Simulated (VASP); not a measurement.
Method: PBEsol GGA, VASP's PBE PAW potentials (set 64) (plane waves; VASP).

VASP ran on this input.

**POSCAR**
```
ZrS2
1.0
  1.8300000000  -3.1696530000   0.0000000000
  1.8300000000   3.1696530000   0.0000000000
  0.0000000000   0.0000000000   5.8200000000
Zr S
1 2
Cart
  0.0000000000   0.0000000000   0.0000000000
  1.8300000000   1.0565531131   1.4550000000
  1.8300000000  -1.0565531131   4.3650000000
```

KPOINTS:
```
Automatic mesh
0
Gamma
8 8 4
0 0 0
```

INCAR:
```
LREAL  =  .FALSE.
LMAXMIX  =  4   ! l cut-off of mixed one-centre charges
IBRION  =  2   ! conjugate gradients
SYSTEM  =  ZrS2
ISMEAR  =  0   ! Gaussian
LCHARG  =  .FALSE.
LASPH  =  .TRUE.   ! aspherical one-centre terms
NSW  =  60
NELM  =  100   ! most electronic steps
SIGMA  =  0.05   ! width (eV)
ISIF  =  3
LWAVE  =  .FALSE.
ALGO  =  Normal   ! blocked Davidson
EDIFF  =  1E-6   ! SCF stop (eV)
PREC  =  Accurate
EDIFFG  =  -0.01   ! ionic stop
ENCUT  =  520
GGA  =  PS
```

POTCAR, in this order: Zr_sv S (PBE.64 set). Program: vasp_std.

The resulting files:

### OUTCAR
```
 ion  position               nearest neighbor table
   1  0.000  0.000  0.000-   2 2.57   3 2.57   3 2.57   2 2.57   3 2.57   2 2.57
   2  0.333  0.667  0.250-   1 2.57   1 2.57   1 2.57
   3  0.667  0.333  0.750-   1 2.57   1 2.57   1 2.57
  LATTYP: Found a hexagonal cell.
 ALAT       =     3.6600000192
 C/A-ratio  =     1.5901639261
 Subroutine PRICEL returns:
 Original cell was already a primitive cell.
 Subroutine GETGRP returns: Found 12 space group operations
The static configuration has the point symmetry D_3d.
The dynamic configuration has the point symmetry D_3d.
 Subroutine INISYM returns: Found 12 space group operations
 Subroutine IBZKPT returns following result:
 Found     35 irreducible k-points:

 Following reciprocal coordinates:
            Coordinates               Weight
  0.000000  0.000000  0.000000      1.000000
  0.125000  0.000000  0.000000      6.000000
  0.250000  0.000000  0.000000      6.000000
  0.375000  0.000000  0.000000      6.000000
  0.500000  0.000000  0.000000      3.000000
  0.125000  0.125000  0.000000      6.000000
  0.250000  0.125000  0.000000     12.000000
...
```

### OSZICAR
```
...
   3 F= -.22557488E+02 E0= -.22557488E+02  d E =-.742992E-02
       N       E                     dE             d eps       ncg     rms          rms(c)
DAV:   1    -0.225574986293E+02   -0.10735E-04   -0.46473E-04  1224   0.200E-01    0.408E-02
DAV:   2    -0.225574875066E+02    0.11123E-04   -0.30283E-05  1272   0.531E-02    0.130E-02
DAV:   3    -0.225574846072E+02    0.28995E-05   -0.12088E-05  1640   0.253E-02    0.527E-03
DAV:   4    -0.225574851717E+02   -0.56453E-06   -0.52125E-07   688   0.525E-03
   4 F= -.22557485E+02 E0= -.22557485E+02  d E =-.742722E-02
       N       E                     dE             d eps       ncg     rms          rms(c)
DAV:   1    -0.225598042856E+02   -0.23197E-02   -0.83749E-02  1120   0.241E+00    0.217E-01
DAV:   2    -0.225584234335E+02    0.13809E-02   -0.55793E-03  1344   0.466E-01    0.121E-01
DAV:   3    -0.225582305532E+02    0.19288E-03   -0.47072E-04  1488   0.157E-01    0.485E-02
DAV:   4    -0.225581774528E+02    0.53100E-04   -0.10055E-04  1504   0.767E-02    0.201E-02
DAV:   5    -0.225581747144E+02    0.27384E-05   -0.12972E-05  1480   0.244E-02    0.798E-03
DAV:   6    -0.225581749877E+02   -0.27333E-06   -0.10266E-06   808   0.717E-03
   5 F= -.22558175E+02 E0= -.22558175E+02  d E =-.689816E-03
       N       E                     dE             d eps       ncg     rms          rms(c)
DAV:   1    -0.225589006779E+02   -0.72596E-03   -0.29273E-02  1120   0.142E+00    0.128E-01
DAV:   2    -0.225584176893E+02    0.48299E-03   -0.19577E-03  1352   0.275E-01    0.718E-02
DAV:   3    -0.225583507389E+02    0.66950E-04   -0.16435E-04  1480   0.936E-02    0.287E-02
DAV:   4    -0.225583322261E+02    0.18513E-04   -0.35300E-05  1504   0.452E-02    0.120E-02
DAV:   5    -0.225583312390E+02    0.98709E-06   -0.44457E-06  1280   0.145E-02
   6 F= -.22558331E+02 E0= -.22558331E+02  d E =-.846067E-03
       N       E                     dE             d eps       ncg     rms          rms(c)
DAV:   1    -0.225584165748E+02   -0.84349E-04   -0.37555E-03  1136   0.509E-01    0.460E-02
DAV:   2    -0.225583547554E+02    0.61819E-04   -0.24882E-04  1360   0.986E-02    0.255E-02
DAV:   3    -0.225583462748E+02    0.84806E-05   -0.21090E-05  1504   0.332E-02    0.104E-02
DAV:   4    -0.225583439859E+02    0.22889E-05   -0.45679E-06  1448   0.162E-02    0.441E-03
DAV:   5    -0.225583438654E+02    0.12052E-06   -0.52760E-07   648   0.527E-03
   7 F= -.22558344E+02 E0= -.22558344E+02  d E =-.858694E-03
       N       E                     dE             d eps       ncg     rms          rms(c)
DAV:   1    -0.225586399102E+02   -0.29592E-03   -0.10117E-02  1176   0.867E-01    0.140E-01
DAV:   2    -0.225584403476E+02    0.19956E-03   -0.75980E-04  1232   0.254E-01    0.550E-02
DAV:   3    -0.225583927329E+02    0.47615E-04   -0.18094E-04  1672   0.935E-02    0.203E-02
DAV:   4    -0.225583935203E+02   -0.78736E-06   -0.13731E-05  1776   0.225E-02    0.135E-02
DAV:   5    -0.225583939558E+02   -0.43549E-06   -0.10490E-05  1872   0.177E-02    0.495E-03
DAV:   6    -0.225583936435E+02    0.31229E-06   -0.56838E-07   664   0.630E-03
   8 F= -.22558394E+02 E0= -.22558394E+02  d E =-.497781E-04
       N       E                     dE             d eps       ncg     rms          rms(c)
DAV:   1    -0.225587998322E+02   -0.40588E-03   -0.15929E-02  1176   0.109E+00    0.175E-01
DAV:   2    -0.225584853125E+02    0.31452E-03   -0.12009E-03  1216   0.320E-01    0.691E-02
DAV:   3    -0.225584103764E+02    0.74936E-04   -0.28197E-04  1688   0.117E-01    0.254E-02
DAV:   4    -0.225584119541E+02   -0.15776E-05   -0.21707E-05  1768   0.283E-02    0.169E-02
DAV:   5    -0.225584133259E+02   -0.13719E-05   -0.16546E-05  1928   0.222E-02    0.620E-03
DAV:   6    -0.225584129727E+02    0.35323E-06   -0.87140E-07   712   0.783E-03
   9 F= -.22558413E+02 E0= -.22558413E+02  d E =-.691073E-04
       N       E                     dE             d eps       ncg     rms          rms(c)
DAV:   1    -0.225584354915E+02   -0.22166E-04   -0.57642E-04  1120   0.172E-01    0.203E-02
DAV:   2    -0.225584308873E+02    0.46042E-05   -0.37356E-05  1264   0.494E-02    0.106E-02
DAV:   3    -0.225584299070E+02    0.98025E-06   -0.25295E-06  1176   0.112E-02
  10 F= -.22558430E+02 E0= -.22558430E+02  d E =-.169343E-04
       N       E                     dE             d eps       ncg     rms          rms(c)
DAV:   1    -0.225585340463E+02   -0.10316E-03   -0.50871E-03  1120   0.513E-01    0.603E-02
DAV:   2    -0.225584884439E+02    0.45602E-04   -0.33117E-04  1248   0.147E-01    0.316E-02
DAV:   3    -0.225584786110E+02    0.98330E-05   -0.25668E-05  1720   0.343E-02    0.171E-02
DAV:   4    -0.225584765861E+02    0.20248E-05   -0.99935E-06  1608   0.186E-02    0.843E-03
DAV:   5    -0.225584762503E+02    0.33581E-06   -0.16495E-06   904   0.854E-03
  11 F= -.22558476E+02 E0= -.22558476E+02  d E =-.632776E-04
       N       E                     dE             d eps       ncg     rms          rms(c)
DAV:   1    -0.225587776305E+02   -0.30104E-03   -0.20634E-02  1120   0.103E+00    0.124E-01
DAV:   2    -0.225586032342E+02    0.17440E-03   -0.13264E-03  1232   0.295E-01    0.630E-02
DAV:   3    -0.225585635380E+02    0.39696E-04   -0.96506E-05  1680   0.676E-02    0.332E-02
DAV:   4    -0.225585555632E+02    0.79748E-05   -0.41372E-05  1728   0.381E-02    0.156E-02
DAV:   5    -0.225585555831E+02   -0.19866E-07   -0.65617E-06  1728   0.153E-02
  12 F= -.22558556E+02 E0= -.22558556E+02  d E =-.142610E-03
       N       E                     dE             d eps       ncg     rms          rms(c)
DAV:   1    -0.225595566424E+02   -0.10011E-02   -0.82661E-02  1120   0.207E+00    0.249E-01
DAV:   2    -0.225588493367E+02    0.70731E-03   -0.53543E-03  1232   0.592E-01    0.127E-01
DAV:   3    -0.225586880571E+02    0.16128E-03   -0.38584E-04  1672   0.135E-01    0.674E-02
DAV:   4    -0.225586561713E+02    0.31886E-04   -0.16896E-04  1736   0.769E-02    0.314E-02
DAV:   5    -0.225586585968E+02   -0.24256E-05   -0.26390E-05  1792   0.305E-02    0.184E-02
DAV:   6    -0.225586585787E+02    0.18164E-07   -0.47134E-06  1432   0.154E-02
  13 F= -.22558659E+02 E0= -.22558659E+02  d E =-.245606E-03
       N       E                     dE             d eps       ncg     rms          rms(c)
DAV:   1    -0.225622080795E+02   -0.35495E-02   -0.32895E-01  1120   0.413E+00    0.502E-01
DAV:   2    -0.225594091706E+02    0.27989E-02   -0.21423E-02  1232   0.118E+00    0.256E-01
DAV:   3    -0.225587666977E+02    0.64247E-03   -0.14909E-03  1664   0.267E-01    0.137E-01
DAV:   4    -0.225586345249E+02    0.13217E-03   -0.70092E-04  1728   0.156E-01    0.625E-02
DAV:   5    -0.225586486102E+02   -0.14085E-04   -0.98930E-05  1808   0.590E-02    0.364E-02
DAV:   6    -0.225586523163E+02   -0.37061E-05   -0.18804E-05  1752   0.301E-02    0.532E-03
DAV:   7    -0.225586519653E+02    0.35098E-06   -0.40260E-06  1296   0.115E-02
  14 F= -.22558652E+02 E0= -.22558652E+02  d E =-.238993E-03
       N       E                     dE             d eps       ncg     rms          rms(c)
DAV:   1    -0.225594580991E+02   -0.80578E-03   -0.70108E-02  1120   0.190E+00    0.226E-01
DAV:   2    -0.225588442009E+02    0.61390E-03   -0.45236E-03  1232   0.544E-01    0.115E-01
DAV:   3    -0.225587038117E+02    0.14039E-03   -0.34067E-04  1664   0.127E-01    0.606E-02
DAV:   4    -0.225586800548E+02    0.23757E-04   -0.13366E-04  1728   0.683E-02    0.287E-02
DAV:   5    -0.225586858581E+02   -0.58033E-05   -0.23465E-05  1800   0.289E-02    0.170E-02
DAV:   6    -0.225586889274E+02   -0.30693E-05   -0.39959E-06  1296   0.144E-02    0.254E-03
DAV:   7    -0.225586892104E+02   -0.28298E-06   -0.71397E-07   608   0.561E-03
  15 F= -.22558689E+02 E0= -.22558689E+02  d E =-.276238E-03
```

### OUTCAR
```
------------------------ aborting loop because EDIFF is reached ----------------------------------------
  FORCE on cell =-STRESS in cart. coord.  units (eV):
  Direction    XX          YY          ZZ          XY          YZ          ZX
  --------------------------------------------------------------------------------------
  Total       -0.0277113     -0.0277113      0.0196488      0.0000000      0.0000000      0.0000000
  in kB       -0.6625431     -0.6625431      0.4697781      0.0000000      0.0000000      0.0000000
  external PRESSURE =      -0.2851027 kB  Pullay stress =       0.0000000 kB
  volume of cell :       67.01
      direct lattice vectors                 reciprocal lattice vectors
     1.814998110 -3.143668965  0.000000000     0.275482380 -0.159049825  0.000000000
     1.814998110  3.143668965 -0.000000000     0.275482380  0.159049825 -0.000000000
    -0.000000000  0.000000000  5.872328035     0.000000000  0.000000000  0.170290214
 POSITION                                       TOTAL-FORCE (eV/Angst)
 -----------------------------------------------------------------------------------
      0.00000     -0.00000      0.00000        -0.000000     -0.000000      0.000000
      1.81500      1.04789      1.45245         0.000000     -0.000000      0.005278
      1.81500     -1.04789      4.41988        -0.000000      0.000000     -0.005278
 -----------------------------------------------------------------------------------
    total drift:                                0.000000     -0.000000      0.000000
  FREE ENERGIE OF THE ION-ELECTRON SYSTEM (eV)
  ---------------------------------------------------
  free  energy   TOTEN  =       -22.5586892104 eV

  energy  without entropy=      -22.5586892104  energy(sigma->0) =      -22.55868921

 reached required accuracy - stopping structural energy minimisation
```
(Selected blocks of OUTCAR.)

**CONTCAR**
```
ZrS2
   1.00000000000000
     1.8149981104709305   -3.1436689645814222    0.0000000000000001
     1.8149981104709305    3.1436689645814222   -0.0000000000000001
    -0.0000000000000000    0.0000000000000000    5.8723280349363591
  Zr              S
     1     2
Direct
     0.0000000000000000    0.0000000000000000    0.0000000000000000
     0.3333330000000032    0.6666669999999968    0.2473376072491153
     0.6666669999999968    0.3333330000000032    0.7526623927508849
```

File OUTCAR:
```
 val. band max:        4.7470864734   @ k =   0.1250   0.0000   0.0000

 cond. band min:       5.5249746579   @ k =   0.5000   0.0000   0.5000


 Fermi energy:         5.1279840149

 k-point     1 :       0.0000    0.0000    0.0000
  band No.  band energies     occupation
      1     -44.0594      2.00000
      2     -22.1798      2.00000
      3     -22.0085      2.00000
      4     -22.0085      2.00000
      5      -8.0570      2.00000
      6      -6.5010      2.00000
      7       0.1383      2.00000
      8       1.9170      2.00000
      9       1.9170      2.00000
     10       4.6776      2.00000
     11       4.6776      2.00000
     12       4.7456      2.00000
     13       6.2766      0.00000
     14       6.2766      0.00000
     15       6.9968      0.00000
     16       9.6867      0.00000

 k-point     2 :       0.1250    0.0000    0.0000
  band No.  band energies     occupation
      1     -44.0562      2.00000
      2     -22.1701      2.00000
      3     -22.0537      2.00000
      4     -22.0182      2.00000
      5      -7.8882      2.00000
      6      -6.5433      2.00000
      7       0.3654      2.00000
      8       1.7494      2.00000
      9       2.0158      2.00000
     10       3.6801      2.00000
     11       4.2466      2.00000
     12       4.7471      2.00000
     13       6.3442      0.00000
     14       6.7744      0.00000
     15       7.1898      0.00000
     16       9.3254      0.00000

 k-point     3 :       0.2500    0.0000    0.0000
  band No.  band energies     occupation
      1     -44.0482      2.00000
      2     -22.1630      2.00000
      3     -22.1440      2.00000
      4     -22.0413      2.00000
      5      -7.4614      2.00000
      6      -6.6356      2.00000
      7       0.9289      2.00000
      8       1.5705      2.00000
      9       2.1539      2.00000
     10       2.2007      2.00000
     11       3.7108      2.00000
     12       4.2554      2.00000
     13       6.0910      0.00000
...
```

Without a dispersion term in the relaxation, distances and binding between the weakly bound layers, chains or molecules are unreliable, and so is what depends on them.

The compound is ZrS2 in the 1T layered structure. This run relaxes it. Symmetry was kept, so distortions that lower it aren't found.
